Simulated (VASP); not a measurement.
Method: PBE GGA with D3 dispersion (Becke-Johnson damping), VASP's PBE PAW potentials (set 64) (plane waves; VASP).

VASP input:

File KPOINTS:
```
Automatic mesh
0
G
 5 5 1
```

**INCAR**
```
# general
SYSTEM  = WS2 on Ni
PREC    = Normal
ENCUT   = 350
LREAL   = Auto   # projection in real space or not
LASPH   = .TRUE.
SYMPREC = 1E-4

# electronic loop
EDIFF   = 1E-6   # SCF stop (eV)
NELM    = 100   # most electronic steps
NELMIN  = 4
ALGO    = Normal   # blocked Davidson
LMAXMIX = 6

# smearing
ISMEAR  = 1   # Methfessel-Paxton
SIGMA   = 0.1

# functional
GGA     = PE   # PBE
IVDW    = 12

# spin
ISPIN   = 2   # spin-polarised
MAGMOM  = 0.7 0.7 0.7 0.7 0.7 0.7 0.7 0.7 0.7 0.7 0.7 0.7 0.7 0.7 0.7 0.7 0.7 0.7 0.7 0.7 0.7 0.7 0.7 0.7 0.7 0.7 0.7 0.7 0.0 0.0 0.0 0.0 0.0 0.0 0.0 0.0 0.0 0.0 0.0 0.0

# output
LWAVE   = .FALSE.
LCHARG  = .FALSE.
LORBIT  = 11
LVHAR   = .TRUE.

# other
LDIPOL  = .TRUE.
IDIPOL  = 3
DIPOL   = 0.5 0.5 0.5
```

POSCAR:
```
WS2 on Ni
1
    6.3000000000     0.0000000000     0.0000000000
   -3.1500000000     5.4559600000     0.0000000000
    0.0000000000     0.0000000000    27.1507390000
Ni W S
28 4 8
Direct
  0.0000000000   0.0000000000   0.2755171238
  0.2383867174   0.0476498316   0.3510471611
  0.1909738187   0.2383806197   0.4265606895
  0.0000000000   0.0000000000   0.5013742912
  0.1426792603   0.4285420172   0.2754707832
  0.3806603904   0.4759568757   0.3509404057
  0.3333330000   0.6666670000   0.4263457757
  0.1443295467   0.4298893290   0.5023104001
  0.2858627570   0.8573207397   0.2754707832
  0.5240431243   0.9047035147   0.3509404057
  0.4771136615   0.0954689314   0.4269493438
  0.2855597823   0.8556704533   0.5023104001
  0.4284838586   0.2858287110   0.2754788259
  0.6666670000   0.3333330000   0.3509961595
  0.6183552699   0.5228863385   0.4269493438
  0.4256972576   0.2812555117   0.5048283902
  0.5714579828   0.7141372430   0.2754707832
  0.8092631142   0.7616132826   0.3510471611
  0.7616193803   0.9525931991   0.4265606895
  0.5701106710   0.7144402177   0.5023104001
  0.7141712890   0.1426551476   0.2754788259
  0.9523501684   0.1907368858   0.3510471611
  0.9045310686   0.3816447301   0.4269493438
  0.7187444883   0.1444417459   0.5048283902
  0.8573448524   0.5715161414   0.2754788259
  0.0952964853   0.6193396096   0.3509404057
  0.0474068009   0.8090261813   0.4265606895
  0.8555582541   0.5743027424   0.5048283902
  0.5005197747   0.5003750846   0.6641806743
  0.4996249154   0.0001446901   0.6641806743
  0.9998553099   0.4994802253   0.6641806743
  0.0000000000   0.0000000000   0.6636841041
  0.3333330000   0.6666670000   0.7233795009
  0.3333330000   0.6666670000   0.6058031765
  0.3328529132   0.1664630329   0.7232659819
  0.3360653761   0.1695086994   0.6054526337
  0.8336091197   0.6671470868   0.7232659819
  0.8334423233   0.6639346239   0.6054526337
  0.8335369671   0.1663908803   0.7232659819
  0.8304913006   0.1665576767   0.6054526337
```

POTCAR, in this order: Ni W S (PBE.64 set). Program: vasp_std. Read from the step before: WAVECAR.

What VASP printed:

File OSZICAR:
```
       N       E                     dE             d eps       ncg     rms          rms(c)
DAV:   1    -0.238838073175E+03   -0.23884E+03   -0.65122E-04  6255   0.233E-01    0.454E-01
DAV:   2    -0.239269054895E+03   -0.43098E+00   -0.46551E-01  6376   0.768E+00    0.128E+01
DAV:   3    -0.238819825582E+03    0.44923E+00   -0.39505E-01  6017   0.695E+00    0.634E-01
DAV:   4    -0.238836818887E+03   -0.16993E-01   -0.67016E-03  6128   0.824E-01    0.528E-01
DAV:   5    -0.238837483496E+03   -0.66461E-03   -0.23524E-03  5164   0.494E-01    0.118E-01
DAV:   6    -0.238837597900E+03   -0.11440E-03   -0.41746E-04  5067   0.185E-01    0.849E-02
DAV:   7    -0.238837590607E+03    0.72927E-05   -0.14012E-04  4713   0.998E-02    0.317E-02
DAV:   8    -0.238837590962E+03   -0.35544E-06   -0.23310E-05  4795   0.466E-02    0.257E-02
DAV:   9    -0.238837590782E+03    0.18009E-06   -0.79450E-06  4425   0.258E-02
   1 F= -.25483381E+03 E0= -.25483101E+03  d E =-.840334E-02  mag=    16.8701
```

File OUTCAR:
```
------------------------ aborting loop because EDIFF is reached ----------------------------------------
 Edisp (eV)  -15.99622
  FORCE on cell =-STRESS in cart. coord.  units (eV):
  Direction    XX          YY          ZZ          XY          YZ          ZX
  --------------------------------------------------------------------------------------
  Total      16.85151    16.85150   -15.96948    -0.00003     0.00000    -0.00000
  in kB      28.93050    28.93050   -27.41625    -0.00005     0.00000    -0.00000
  external pressure =       10.15 kB  Pullay stress =        0.00 kB
  volume of cell :      933.24
      direct lattice vectors                 reciprocal lattice vectors
     6.300000000  0.000000000  0.000000000     0.158730159  0.091642901  0.000000000
    -3.150000000  5.455960000  0.000000000     0.000000000  0.183285801  0.000000000
     0.000000000  0.000000000 27.150739000     0.000000000  0.000000000  0.036831410
 POSITION                                       TOTAL-FORCE (eV/Angst)
 -----------------------------------------------------------------------------------
      0.00000      0.00000      7.48049         0.000000     -0.000000      0.048764
      1.35174      0.25998      9.53119         0.001397     -0.001602      0.037877
      0.45224      1.30060     11.58144         0.020296      0.000259      0.115321
      0.00000      0.00000     13.61268         0.000000     -0.000000     -0.049407
     -0.45103      2.33811      7.47924         0.002641      0.000574      0.024954
      0.89890      2.59680      9.52829         0.017104      0.001632      0.028624
     -0.00000      3.63731     11.57560         0.000000     -0.000000      0.048344
     -0.44488      2.34546     13.63810        -0.017268     -0.007880     -0.029752
     -0.89962      4.67751      7.47924        -0.000824     -0.002575      0.024954
      0.45166      4.93603      9.52829        -0.009965      0.013997      0.028624
      2.70509      0.52087     11.59199        -0.009222      0.010996      0.206046
     -0.89634      4.66850     13.63810         0.001809      0.018895     -0.029752
      1.79909      1.55947      7.47945         0.006737     -0.003378      0.031597
      3.15000      1.81865      9.52981         0.000000     -0.000000      0.060773
      2.24855      2.85285     11.59199         0.014134      0.002489      0.206046
      1.79594      1.53452     13.70646         0.048752      0.059885      0.102495
      1.35065      3.89630      7.47924        -0.001818      0.002000      0.024954
      2.69928      4.15533      9.53119        -0.002086     -0.000409      0.037877
      1.79753      5.19731     11.58144        -0.010373      0.017448      0.115321
      1.34121      3.89796     13.63810         0.015458     -0.011014     -0.029752
      4.04992      0.77832      7.47945        -0.000444      0.007523      0.031597
      5.39898      1.04065      9.53119         0.000689      0.002011      0.037877
      4.49636      2.08224     11.59199        -0.004912     -0.013485      0.206046
      4.07310      0.78807     13.70646        -0.076238      0.012278      0.102495
      3.60100      3.11817      7.47945        -0.006294     -0.004146      0.031597
     -1.35055      3.37909      9.52829        -0.007139     -0.015629      0.028624
     -2.24977      4.41401     11.58144        -0.009924     -0.017707      0.115321
      3.58096      3.13337     13.70646         0.027486     -0.072163      0.102495
      1.57709      2.73003     18.03300        -0.001444     -0.007933      0.277588
      3.14718      0.00079     18.03300         0.007592      0.002716      0.277588
      4.72573      2.72514     18.03300        -0.006148      0.005217      0.277588
      0.00000      0.00000     18.01951         0.000000     -0.000000      0.259058
     -0.00000      3.63731     19.64029        -0.000000     -0.000000     -0.520679
     -0.00000      3.63731     16.44800         0.000000     -0.000000     -0.108049
      1.57261      0.90822     19.63721        -0.035452      0.011136     -0.563326
      1.58326      0.92483     16.43849        -0.051343     -0.035671     -0.144360
      3.15022      3.63993     19.63721         0.027370      0.025134     -0.563326
      3.15929      3.62240     16.43849        -0.005220      0.062299     -0.144360
      4.72715      0.90782     19.63721         0.008082     -0.036270     -0.563326
      4.70744      0.90873     16.43849         0.056563     -0.026629     -0.144360
 -----------------------------------------------------------------------------------
    total drift:                                0.013463     -0.007509      0.086915
  FREE ENERGIE OF THE ION-ELECTRON SYSTEM (eV)
  ---------------------------------------------------
  free  energy   TOTEN  =      -254.8338092168 eV

  energy  without entropy=     -254.8254058776  energy(sigma->0) =     -254.83100810

 total charge

# of ion       s       p       d       tot
------------------------------------------
    1        0.527   0.453   8.328   9.308
    2        0.529   0.567   8.347   9.443
    3        0.527   0.563   8.346   9.436
    4        0.531   0.461   8.353   9.345
    5        0.528   0.453   8.328   9.309
    6        0.530   0.568   8.348   9.446
    7        0.530   0.567   8.349   9.446
    8        0.523   0.456   8.349   9.329
    9        0.528   0.453   8.328   9.309
   10        0.530   0.568   8.348   9.446
   11        0.524   0.558   8.343   9.425
   12        0.523   0.456   8.349   9.329
   13        0.528   0.453   8.328   9.309
   14        0.529   0.566   8.348   9.442
   15        0.524   0.558   8.343   9.425
   16        0.509   0.452   8.339   9.299
   17        0.528   0.453   8.328   9.309
   18        0.529   0.567   8.347   9.443
   19        0.527   0.563   8.346   9.436
   20        0.523   0.456   8.349   9.329
   21        0.528   0.453   8.328   9.309
   22        0.529   0.567   8.347   9.443
   23        0.524   0.558   8.343   9.425
   24        0.509   0.452   8.339   9.299
   25        0.528   0.453   8.328   9.309
   26        0.530   0.568   8.348   9.446
   27        0.527   0.563   8.346   9.436
   28        0.509   0.452   8.339   9.299
   29        0.559   0.702   4.258   5.519
   30        0.559   0.702   4.258   5.519
   31        0.559   0.702   4.258   5.519
   32        0.554   0.693   4.242   5.490
   33        1.360   2.347   0.000   3.708
   34        1.364   2.338   0.000   3.701
   35        1.361   2.346   0.000   3.706
   36        1.361   2.337   0.000   3.698
   37        1.361   2.346   0.000   3.706
   38        1.361   2.337   0.000   3.698
   39        1.361   2.346   0.000   3.706
   40        1.361   2.337   0.000   3.698
--------------------------------------------------
tot         27.827  35.790 250.582 314.200

...
```
(Selected blocks of OUTCAR.)

File OUTCAR:
```
 val. band max:        2.4587443211   @ k =   0.2000   0.2000   0.0000

 cond. band min:       2.4628749402   @ k =   0.2000   0.0000   0.0000


 Fermi energy:         2.4608281696

 spin component 1

 k-point     1 :       0.0000    0.0000    0.0000
  band No.  band energies     occupation
      1     -13.4394      1.00000
      2     -11.9670      1.00000
      3     -11.3186      1.00000
      4     -11.3186      1.00000
      5     -11.3012      1.00000
      6     -10.9895      1.00000
      7     -10.9895      1.00000
      8     -10.9846      1.00000
      9      -6.6022      1.00000
     10      -5.5185      1.00000
     11      -5.1987      1.00000
     12      -5.1815      1.00000
     13      -5.1814      1.00000
     14      -5.0023      1.00000
     15      -3.9600      1.00000
     16      -3.9600      1.00000
     17      -3.9435      1.00000
     18      -3.6313      1.00000
     19      -3.2390      1.00000
     20      -3.2390      1.00000
     21      -3.2062      1.00000
     22      -2.9222      1.00000
     23      -2.6146      1.00000
     24      -2.6108      1.00000
     25      -2.6108      1.00000
     26      -2.5974      1.00000
     27      -2.5919      1.00000
     28      -2.5919      1.00000
     29      -2.1982      1.00000
     30      -2.1956      1.00000
     31      -2.1955      1.00000
     32      -2.1771      1.00000
     33      -2.1771      1.00000
     34      -2.1691      1.00000
     35      -1.9384      1.00000
     36      -1.9281      1.00000
     37      -1.9281      1.00000
     38      -1.8010      1.00000
     39      -1.8010      1.00000
     40      -1.8010      1.00000
     41      -1.7849      1.00000
     42      -1.7849      1.00000
     43      -1.7817      1.00000
     44      -1.5735      1.00000
     45      -1.5702      1.00000
     46      -1.5702      1.00000
     47      -1.5694      1.00000
     48      -1.5596      1.00000
     49      -1.5596      1.00000
...
```

This is a single-point run, converged electronically, on a geometry that is not fully relaxed: forces reach 0.56 eV/Å. The moments were started parallel, and other spin orders were not tried in this run. Unless said otherwise, spin-orbit coupling is left out, though it shifts the bands of the heavy elements here.

The cell is a stack of two materials on one in-plane lattice. The nickel is compressed in plane to fit the WS2, so its energy, stress and moments are those of a strained slab.
